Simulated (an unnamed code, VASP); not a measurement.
# Al2Se3: VASP beside the unnamed code

Aim: how closely do two programs agree when they are given the same cell, functional and k mesh? The structure shown is the start of the unnamed-code relaxation below; VASP solves that cell, so the two are compared at the walk's first step.

Calculated with the unnamed code; plane waves, with VASP 6.6.1 beside it; PBE.

### Step 1. The structure

The cell holds 5 atoms: 3 Se and 2 Al. Cell: a = 3.790 Å, b = 3.790 Å, c = 40.800 Å, α = 90.0°, β = 90.0°, γ = 120.0°. Vacuum lies along c.

### Step 2. The unnamed code: relaxation, PBE

The unnamed code runs on its PAW soft_1 files.

The two programs are compared at the cell with which this relaxation starts, whose forces are those of its first step.

The input, input.yaml:

```yaml
crystal:
  lattice:
    - [3.79, 0.0, 0.0]
    - [-1.895, 3.2822362803, 0.0]
    - [0.0, 0.0, 40.8]
  atoms:
    - { symbol: Se, position: [0.0, 0.0, 0.5833333333] }
    - { symbol: Al, position: [0.3333333333, 0.6666666667, 0.5526960784] }
    - { symbol: Se, position: [0.3333333333, 0.6666666667, 0.4901960784] }
    - { symbol: Al, position: [0.6666666667, 0.3333333333, 0.4485294118] }
    - { symbol: Se, position: [0.0, 0.0, 0.4166666667] }
  periodic: [true, true, false]
kpoints:
  mp_grid: { grid: [6, 6, 1] }
hamiltonian:
  xc: pbe
  pseudopotentials: { kind: paw, paw: { folder: soft_1 } }
scf:
  occupations: { method: fermi_dirac, width: 0.02 }
relax:
  f_tol: 0.01
  max_steps: 100
  cell: {}
```

The run is started by

```
> dft run input.yaml --threads 4 --pin off --max-ram 17510MiB --backend cpu --events-out ev --progress --plain --runs-dir out
```

Numbers of over 12 decimals in the logs are rounded to 6 here.

What it wrote:

```text
Engine: dft, aarch64-unknown-linux-gnu
Pseudopotentials: kind: paw
Pseudopotential: Se, paw, valence charge 16, recommended cutoff 420 eV (normal), soft_1/Se.paw
Pseudopotential: Al, paw, valence charge 3, recommended cutoff 420 eV (normal), soft_1/Al.paw
Functional definition: PBE
  parameter kappa = 0.804
  parameter beta = 0.066725
  exchange = pbe_x(kappa = kappa, mu = beta*pi^2/3)
  correlation = pbe_c(beta = beta)
Crystal: 5 atoms, lattice volume = 507.539 Å³
Basis set: ecut = 420 eV, 9941 PW (Γ), exchange–correlation on 54×54×576 points (8 copies of the dense FFT grid, shifted against one another)
Bands: 33, of which v1, the nominal top of the filled ones, is band 27 counted from 1 (26 counted from 0)
Symmetry: 6 space group operations
Space group: P3m1 (ITA 156), of the structure as read, at distance tolerance 8.0e-5 Å
k-points: 7 of 36 (time reversal used)
Non-local potential: Se, projectors of the file, l = 0: 2, l = 1: 2, l = 2: 3, l = 3: 1
Non-local potential: Al, projectors of the file, l = 0: 2, l = 1: 2, l = 2: 1
PAW form: soft (Blöchl's): semilocal exchange-correlation on the pseudo side does not see the compensation charge
PAW one-centre angular grid: Se, 590 points (default); XC on 64 Gauss nodes
PAW one-centre angular grid: Al, 110 points (default); XC on 64 Gauss nodes
Initial density: superposition of atomic densities (neutral atoms: chi_scale 0, normalization atom)
Initial wavefunctions: pseudopotential atomic-orbital guess
Functional: x = pbe(κ = 0.804, μ = 0.219515), c = pbe(β = 0.066725)
SCF iter   1: F=—  HF=-17486.715929 eV  |F-HF|=—  |Δ(HF+E_count)|=         —  Δρ=1.58e-2  dr2=3.43e0  ethr=3.10e-3  ⟨swp⟩=14.0  Hψ=1403  notcnv=0
preconditioner: auto → Resta (q_TF=auto, 1.878 Å⁻¹)  ε∞=1.7  [insulator: Δε(μ)=2.134 eV  Ē_g=9.560 eV  σ=0.020 eV  W_gap=1.00  n_scr=24 (ndim 8)  ℏωp=8.1 eV  f_vac=0.735  D(μ)=0.00/eV (n_scr^D=0)  ε∞_Penn≈1.7  vacuum switching on, ρ_ref=6.6e-3 e/Å³]
SCF iter   2: F=—  HF=-17487.109434 eV  |F-HF|=—  |Δ(HF+E_count)|=   3.94e-1  Δρ=1.45e-2  dr2=4.01e1  ethr=3.10e-3  ⟨swp⟩=4.7  Hψ=453  notcnv=0  defer=9  recentre
preconditioner: auto → LDOS  [insulator: Δε(μ)=0.359 eV  Ē_g=7.568 eV  σ=0.020 eV  W_gap=0.73  n_scr=24 (ndim 8)  ℏωp=7.7 eV  f_vac=0.738  D(μ)=4.28/eV (n_scr^D=16)  ε∞_Penn≈2.0  β→1.0]
SCF iter   3: F=—  HF=-17486.426595 eV  |F-HF|=—  |Δ(HF+E_count)|=   6.83e-1  Δρ=1.20e-2  dr2=2.14e0  ethr=3.10e-3  ⟨swp⟩=4.9  Hψ=470  notcnv=0  defer=7
SCF iter   4: F=—  HF=-17486.152451 eV  |F-HF|=—  |Δ(HF+E_count)|=   2.74e-1  Δρ=7.50e-3  dr2=6.66e-1  ethr=3.10e-3  ⟨swp⟩=2.3  Hψ=346  notcnv=0  defer=12
SCF iter   5: F=—  HF=-17486.040487 eV  |F-HF|=—  |Δ(HF+E_count)|=   1.12e-1  Δρ=1.56e-3  dr2=9.60e-2  ethr=1.23e-3  ⟨swp⟩=3.4  Hψ=426  notcnv=0  defer=13
SCF iter   6: F=—  HF=-17486.031906 eV  |F-HF|=—  |Δ(HF+E_count)|=   8.58e-3  Δρ=7.50e-4  dr2=4.98e-2  ethr=1.78e-4  ⟨swp⟩=4.1  Hψ=423  notcnv=0  defer=13
SCF iter   7: F=—  HF=-17486.028470 eV  |F-HF|=—  |Δ(HF+E_count)|=   3.44e-3  Δρ=3.63e-4  dr2=1.18e-2  ethr=9.21e-5  ⟨swp⟩=3.4  Hψ=332  notcnv=0  defer=12
SCF iter   8: F=—  HF=-17486.027721 eV  |F-HF|=—  |Δ(HF+E_count)|=   7.49e-4  Δρ=1.96e-4  dr2=4.29e-3  ethr=2.18e-5  ⟨swp⟩=2.1  Hψ=311  notcnv=0  defer=12
SCF iter   9: F=—  HF=-17486.027329 eV  |F-HF|=—  |Δ(HF+E_count)|=   3.92e-4  Δρ=8.19e-5  dr2=4.84e-4  ethr=7.94e-6  ⟨swp⟩=2.9  Hψ=325  notcnv=0  defer=12
SCF iter  10: F=—  HF=-17486.027293 eV  |F-HF|=—  |Δ(HF+E_count)|=   3.56e-5  Δρ=2.98e-5  dr2=2.43e-5  ethr=8.97e-7  ⟨swp⟩=2.3  Hψ=321  notcnv=0  defer=12
SCF iter  11: F=—  HF=-17486.027366 eV  |F-HF|=—  |Δ(HF+E_count)|=   7.24e-5  Δρ=8.87e-6  dr2=4.04e-7  ethr=4.51e-8  ⟨swp⟩=2.7  Hψ=317  notcnv=0  defer=12
SCF iter  12: F=—  HF=-17486.027366 eV  |F-HF|=—  |Δ(HF+E_count)|=   5.79e-7  Δρ=2.81e-6  dr2=2.62e-7  ethr=1.85e-10  ⟨swp⟩=7.0  Hψ=974  notcnv=0
SCF iter  13: F=-17486.027366 eV  HF=-17486.027366 eV  |F-HF|=5.71e-8  |Δ(HF+E_count)|=   1.21e-7  Δρ=1.33e-6  dr2=6.96e-8  ethr=1.85e-10  ⟨swp⟩=3.9  Hψ=819  notcnv=0
SCF 1 converged in 13 iterations: F = -17486.027366 eV  dr2 = 6.96e-8
  greatest PAW one-centre occupation: 1.000 electrons in one spin orbital (limit 2), on the Se atom at site 2 (counted from 0), in its partial waves of l = 2
relax step   1: F+E_penalty+E_count = -17486.02736630 eV  Δ(F+E_penalty+E_count) = +0.000e0 eV  max|allowed force component| = 8.961e-1 eV/Å  Δτ_max = 0.0000 Å  P = -1.621 N/m  Ω = 507.539 Å³  fix = [c, alpha, beta]  reactions: c +0.000 N/m  (13 SCF iters, dr2 threshold 1.00e-7 eV, accepted)
[...]
relax step   4: F+E_penalty+E_count = -17486.36784440 eV  Δ(F+E_penalty+E_count) = -2.874e-3 eV  max|allowed force component| = 2.856e-1 eV/Å  Δτ_max = 0.0311 Å  P = -0.314 N/m  Ω = 511.411 Å³  energy of the carried Pulay correction = -7.294e-5 eV  fix = [c, alpha, beta]  reactions: c -0.000 N/m  (7 SCF iters, dr2 threshold 5.00e-7 eV, accepted)
[...]
relax step   5: F+E_penalty+E_count = -17486.37538565 eV  Δ(F+E_penalty+E_count) = -7.541e-3 eV  max|allowed force component| = 1.912e-2 eV/Å  Δτ_max = 0.0242 Å  P = -0.051 N/m  Ω = 507.883 Å³  energy of the carried Pulay correction = -6.502e-6 eV  fix = [c, alpha, beta]  reactions: c -0.000 N/m  (7 SCF iters, dr2 threshold 5.00e-7 eV, accepted)
[...]
relax step   6: F+E_penalty+E_count = -17486.37543387 eV  Δ(F+E_penalty+E_count) = -4.821e-5 eV  max|allowed force component| = 4.182e-3 eV/Å  Δτ_max = 0.0015 Å  P = -0.007 N/m  Ω = 507.459 Å³  energy of the carried Pulay correction = +1.503e-6 eV  fix = [c, alpha, beta]  reactions: c -0.000 N/m  (6 SCF iters, dr2 threshold 2.28e-8 eV, accepted)
[...]
relax step   7: F+E_penalty+E_count = -17486.37543330 eV  Δ(F+E_penalty+E_count) = +5.700e-7 eV  max|allowed force component| = 4.169e-3 eV/Å  Δτ_max = 0.0000 Å  P = -0.006 N/m  Ω = 507.459 Å³  fix = [c, alpha, beta]  reactions: c -0.000 N/m  stress off target by 6.45e-3 N/m on what of the cell is left free  SCF on the basis re-selected at this cell (its energy is not comparable with the rows above)  (8 SCF iters)
basis re-selected at this cell: Δ(F+E_penalty+E_count) = +5.700e-7 eV, ΔP = +0.001 N/m vs the last step (what re-selecting the basis moved, of the pressure what is left beyond the Pulay correction that the steps carried, after the strain that the cell walked since its last selection, with what the two solves' SCF thresholds leave and, on support functions, any second-order correction that the steps lacked; it is no m [...]
SCF converged after 8 iterations
Free energy (F): -17486.375433 eV
Harris-Foulkes:  -17486.375433 eV  (|F-HF|=1.56e-10)
Internal energy: -17486.375433 eV  (E = F + TS)
E sigma→0 (E₀):  -17486.375433 eV
Fermi energy:    -4.769758 eV
--- Per-component energies (eV) ---
  E_band       = -1836.331966
  E_kinetic    = 378.812241
  E_local      = -162956.047369  (includes V_loc(G=0)·N_el)
  E_nonlocal   = -1044.906595
  E_hartree    = 81343.490755
  E_xc         = -331.379729
  E_vxc        = -330.389812  (∫ρ·V_xc dr)
  E_paw        = -7328.415548  (= ΣΔE_a)
  E_vpaw       = -570.781229  (= ΣTr[D̂ρ^β])
  E_aug_tail   = -0.001100  (compensation charges beyond the density's cutoff)
  E_ewald      = 72452.071911
  E_smearing   = -0.000000  (= −TS)
  E_closure    = 0.000000  (closes the sum)
  Σ components = -17486.375433   (vs F -17486.375433, Δ=0.00e0)
--- Forces (eV/Å), atoms counted from 1 ---
  atom   1  Se     0.00000000     0.00000000    -0.00167702
  atom   2  Al    -0.00000000    -0.00000000     0.00416857
  atom   3  Se     0.00000000     0.00000000    -0.00029523
  atom   4  Al     0.00000000     0.00000000     0.00043279
  atom   5  Se    -0.00000000    -0.00000000    -0.00263032
  max |Σ_I F_I| component: 1.22e-6 eV/Å
--- 2D stress c σ (N/m, compression-positive) ---
       -0.006446       0.000000       0.000000
        0.000000      -0.006446       0.000000
        0.000000       0.000000      -0.000000
  P = ½ c Tr σ = -0.0064 N/m
--- Relaxed structure (6 steps of the walk, 6 accepted, 1 SCFs on fresh bases) ---
  F+E_penalty+E_count = -17486.37543330 eV   max|allowed force component| = 4.169e-3 eV/Å   (the final SCF, on the basis selected at the relaxed cell)
  cell:  # Å, volume = 507.4593 Å³
    - [3.789703, 0.0, 0]
    - [-1.894852, 3.281979, 0]
    - [0, 0, 40.8]
  atoms:
    - { symbol: Se, position: [-1.4802973661453342e-17, -3.3306690739077814e-17, 0.576187] }
    - { symbol: Al, position: [0.333333, 0.666667, 0.548455] }
    - { symbol: Se, position: [0.333333, 0.666667, 0.491404] }
    - { symbol: Al, position: [0.666667, 0.333333, 0.452640] }
    - { symbol: Se, position: [-1.4802973661453342e-17, -3.3306690739077814e-17, 0.422735] }
```

The job ended after 21 s (4 threads of Arm Neoverse V1, shared host; peak memory 0.76 GiB).

The column dr2 measures how far the density is from self-consistency, as an energy; F and HF (Harris–Foulkes) agree once it is small.

### Step 3. VASP: single point, PBE, start cell

The same cell, functional, mesh and smearing now go to VASP, with its own data sets.

Lines of VASP's logs that name or quote its potential files are left out.

The input, INCAR:

```
SYSTEM = Al2Se3
PREC = Accurate
ENCUT = 400
EDIFF = 1E-06
NELM = 120
ISMEAR = -1
SIGMA = 0.02
LREAL = .FALSE.
ALGO = Normal
GGA = PE
NBANDS = 18
LORBIT = 11
LWAVE = .FALSE.
LCHARG = .FALSE.
ISIF = 2
LDIPOL = .TRUE.
IDIPOL = 3
DIPOL = 0.5 0.5 0.498
LVHAR = .TRUE.
LASPH = .TRUE.
GGA_COMPAT = .FALSE.
EFERMI = MIDGAP
NELMDL = -8
KPAR = 2
```

The input, POSCAR:

```
Al2Se3
1.0
    3.7900000000      0.0000000000      0.0000000000
   -1.8950000000      3.2822360000      0.0000000000
    0.0000000000      0.0000000000     40.8000000000
Se Al
3 2
Direct
    0.0000001016      0.0000002031      0.5833333333
    0.3333334349      0.6666668698      0.4901960784
    0.0000001016      0.0000002031      0.4166666667
    0.3333334349      0.6666668698      0.5526960784
    0.6666667682      0.3333335365      0.4485294118
```

The input, KPOINTS:

```
Automatic mesh
0
Gamma
6 6 1
0 0 0
```

Potentials, in the order of the species: Se and Al (PBE family, release 64).

The run is started by

```
> mpirun -np 2 vasp_std
```

What it wrote:

```text
[banner, memory and clock lines left out]
running    2 mpi-ranks, on    1 nodes
 distrk:  each k-point on    1 cores,    2 groups
 distr:  one band on    1 cores,    1 groups

 POSCAR found type information on POSCAR SeAl
 POSCAR found :  2 types and       5 ions
 LDA part: xc-table for (Slater+PW92), standard interpolation
 POSCAR, INCAR and KPOINTS ok, starting setup
 FFT: planning ... GRIDC
 FFT: planning ... GRID_SOFT
 FFT: planning ... GRID
 WAVECAR not read
 entering main loop
       N       E                     dE             d eps       ncg     rms          rms(c)
DAV:   1     0.155151399647E+03    0.15515E+03   -0.61110E+03   260   0.723E+02
DAV:   2     0.235446379662E+01   -0.15280E+03   -0.14459E+03   364   0.149E+02
DAV:   3    -0.217114565603E+02   -0.24066E+02   -0.23935E+02   304   0.676E+01
DAV:   4    -0.224298542489E+02   -0.71840E+00   -0.71736E+00   350   0.149E+01
DAV:   5    -0.224434948984E+02   -0.13641E-01   -0.13634E-01   352   0.189E+00
DAV:   6    -0.224440078007E+02   -0.51290E-03   -0.51285E-03   382   0.376E-01
DAV:   7    -0.224440356248E+02   -0.27824E-04   -0.27824E-04   376   0.758E-02
DAV:   8    -0.224440357322E+02   -0.10739E-06   -0.10744E-06   352   0.589E-03    0.568E+00
DAV:   9    -0.218080420923E+02    0.63599E+00   -0.15301E+00   352   0.778E+00    0.377E+00
DAV:  10    -0.217630646539E+02    0.44977E-01   -0.87651E-01   326   0.426E+00    0.108E+00
DAV:  11    -0.217539193212E+02    0.91453E-02   -0.71928E-02   350   0.127E+00    0.429E-01
DAV:  12    -0.217526846721E+02    0.12346E-02   -0.17469E-02   352   0.761E-01    0.157E-01
DAV:  13    -0.217526166001E+02    0.68072E-04   -0.42039E-03   332   0.319E-01    0.899E-02
DAV:  14    -0.217524830454E+02    0.13355E-03   -0.11540E-03   360   0.179E-01    0.350E-02
[...]
DAV:  19    -0.217528102888E+02   -0.63700E-04   -0.12515E-05   308   0.121E-02    0.197E-03
DAV:  20    -0.217528384139E+02   -0.28125E-04   -0.80714E-07   288   0.319E-03    0.101E-03
DAV:  21    -0.217528627225E+02   -0.24309E-04   -0.63193E-07   272   0.267E-03    0.831E-04
DAV:  22    -0.217528785686E+02   -0.15846E-04   -0.17227E-07   272   0.146E-03    0.349E-04
DAV:  23    -0.217528863929E+02   -0.78243E-05   -0.24694E-07   278   0.139E-03    0.299E-04
DAV:  24    -0.217528888886E+02   -0.24957E-05   -0.27681E-08   256   0.640E-04    0.148E-04
DAV:  25    -0.217528914139E+02   -0.25253E-05   -0.34071E-08   244   0.569E-04    0.996E-05
DAV:  26    -0.217528922948E+02   -0.88088E-06   -0.70977E-09   256   0.286E-04
   1 F= -.21752892E+02 E0= -.21752892E+02  d E =-.929979E-13
```

From OUTCAR (step 3):

```text
ion  position               nearest neighbor table
   1  0.000  0.000  0.583-   4 2.52   4 2.52   4 2.52
   2  0.333  0.667  0.490-   4 2.55   5 2.77   5 2.77   5 2.77
   3  0.000  0.000  0.417-   5 2.55   5 2.55   5 2.55
   4  0.333  0.667  0.553-   1 2.52   1 2.52   1 2.52   2 2.55
   5  0.667  0.333  0.449-   3 2.55   3 2.55   3 2.55   2 2.77   2 2.77   2 2.77

  LATTYP: Found a hexagonal cell.
 ALAT       =     3.7900000000
 C/A-ratio  =    10.7651715040

 Subroutine GETGRP returns: Found  6 space group operations
 (whereof  6 operations were pure point group operations)

The static configuration has the point symmetry C_3v.

 Found      7 irreducible k-points:

   k-points           NKPTS =      7   k-points in BZ     NKDIM =      7   number of bands    NBANDS=     18

   dimension x,y,z NGX =    28 NGY =   28 NGZ =  270
   dimension x,y,z NGXF=    56 NGYF=   56 NGZF=  540

   ENCUT  =  400.0 eV  29.40 Ry    5.42 a.u.   6.18  6.18 66.53*2*pi/ulx,y,z

   NELECT =      24.0000    total number of electrons

 k-points in reciprocal lattice and weights: Automatic mesh
   0.00000000  0.00000000  0.00000000       0.028
   0.16666667  0.00000000  0.00000000       0.167
   0.33333333  0.00000000  0.00000000       0.167
   0.50000000  0.00000000  0.00000000       0.083
   0.16666667  0.16666667  0.00000000       0.167
   0.33333333  0.16666667  0.00000000       0.333
   0.33333333  0.33333333  0.00000000       0.056

 dipolmoment           0.000000      0.000000     -0.121281 electrons x Angstroem

 average (electrostatic) potential at core
       1 -62.0230       2 -60.6641       3 -60.2681       4 -84.8335       5 -83.6605

 E-fermi :  -2.5548

 k-point     1 :       0.0000    0.0000    0.0000
  band No.  band energies     occupation
    ...
      8      -4.6570      2.00000
      9      -3.4177      2.00000
     10      -3.4177      2.00000
     11      -3.1444      2.00000
     12      -3.1444      2.00000
     13      -1.9816      0.00000
     14      -0.5726      0.00000
     15       0.5697      0.00000
     16       0.9661      0.00000
     17       1.1298      0.00000
    ...

 k-point     2 :       0.1667    0.0000    0.0000
  band No.  band energies     occupation
    ...
      8      -5.1016      2.00000
      9      -4.6058      2.00000
     10      -4.0238      2.00000
     11      -3.9754      2.00000
     12      -3.1281      2.00000
     13      -1.2257      0.00000
     14      -0.1705      0.00000
     15       0.4532      0.00000
     16       1.1852      0.00000
     17       1.4237      0.00000
    ...

 k-point     3 :       0.3333    0.0000    0.0000
  band No.  band energies     occupation
    ...
      8      -6.0109      2.00000
      9      -5.4452      2.00000
     10      -4.6221      2.00000
     11      -4.2778      2.00000
     12      -3.4092      2.00000
     13      -1.5088      0.00000
     14      -1.0953      0.00000
     15      -0.4437      0.00000
     16       1.0507      0.00000
     17       1.8989      0.00000
    ...

  Total       -1.2464160     -1.2464158     -7.7451835     -0.0000000      0.0000000     -0.0000000
  in kB       -3.9346348     -3.9346341    -24.4496764     -0.0000000      0.0000000     -0.0000000
  external PRESSURE =     -10.7729818 kB  Pullay stress =       0.0000000 kB

  energy-cutoff  :      400.00
  volume of cell :      507.54
      direct lattice vectors                 reciprocal lattice vectors
     3.790000000  0.000000000  0.000000000     0.263852243  0.152335176  0.000000000
    -1.895000000  3.282236000  0.000000000     0.000000000  0.304670353  0.000000000
     0.000000000  0.000000000 40.800000000     0.000000000  0.000000000  0.024509804

 POSITION                                       TOTAL-FORCE (eV/Angst)
 -----------------------------------------------------------------------------------
      0.00000      0.00000     23.80000        -0.000000     -0.000000     -0.888616
      0.00000      2.18816     20.00000        -0.000000     -0.000000      0.668123
      0.00000      0.00000     17.00000         0.000000      0.000000      0.789582
      0.00000      2.18816     22.55000        -0.000000     -0.000000     -0.692594
      1.89500      1.09408     18.30000        -0.000000     -0.000000      0.123505
 -----------------------------------------------------------------------------------
    total drift:                               -0.000000     -0.000762     -0.000273

  FREE ENERGIE OF THE ION-ELECTRON SYSTEM (eV)
  ---------------------------------------------------
  free  energy   TOTEN  =       -21.7528922948 eV

  energy  without entropy=      -21.7528922948  energy(sigma->0) =      -21.75289229

 vacuum level on the upper side and lower side of the slab         1.206         2.971

 total charge
# of ion       s       p       d       tot
------------------------------------------
    1        1.461   2.375   0.025   3.861
    2        1.457   2.348   0.021   3.826
    3        1.465   2.361   0.024   3.849
    4        0.392   0.303   0.000   0.695
    5        0.361   0.292   0.000   0.653
--------------------------------------------------
tot          5.135   7.678   0.070  12.884

[... 3 further parts left out ...]
```

### Step 4. Differences

Known differences besides the potentials themselves: the unnamed code cuts the interaction across the vacuum, VASP repeats the sheet with a dipole correction (LDIPOL); the data sets hold 54 valence electrons in the unnamed code (on its PAW soft_1 files) and 24 in VASP; the cutoff is 420 eV in the unnamed code and 400 eV in VASP. Total energies have different zeros and are not compared.

Forces (eV/Å; atoms numbered as in POSCAR):

| atom | unnamed code x, y, z | VASP x, y, z |
| --- | --- | --- |
| Se1 | 0.000, 0.000, -0.896 | 0.000, 0.000, -0.889 |
| Se2 | 0.000, 0.000, 0.671 | 0.000, 0.000, 0.668 |
| Se3 | 0.000, 0.000, 0.800 | 0.000, 0.000, 0.790 |
| Al4 | 0.000, 0.000, -0.693 | 0.000, 0.000, -0.693 |
| Al5 | 0.000, 0.000, 0.118 | 0.000, 0.000, 0.124 |

The forces differ by 3.7 meV/Å r.m.s., which is 0.9 % of the r.m.s. force of 0.396 eV/Å (both taken over all components). Where the cell holds vacuum, a pressure given here is an average over it and none of the material.

### Step 5. What came out

| Quantity | Value |
| --- | --- |
| r.m.s. force difference (single point, PBE, start cell) | 0.93 % of the r.m.s. force |

In words: The r.m.s. force difference is 0.93 % of the r.m.s. force (single point, PBE, start cell), within the 3 % picked in this series as the mark of a large difference. The data sets hold unlike numbers of valence electrons (54 in the unnamed code and 24 in VASP), so part of the differences may come from the potentials. Such differences can come from data sets, numerical settings and the points named under the comparisons, not from the functional's error against experiment.

[Lines on the potential files, build, host, timing and source positions are cut from VASP's logs without a mark.]

[Logs are printed without paths, hosts, clocks, repeated set-up lines and the standing remarks that a program may print on its own settings, such as how far it seeks lower states.]

[Hosts, paths, dates, database ids (printed as entryN), source tags and the programs' standing remarks are cut or masked in the printed files.]

[VASP runs that did not converge can be left out without a line of their own.]
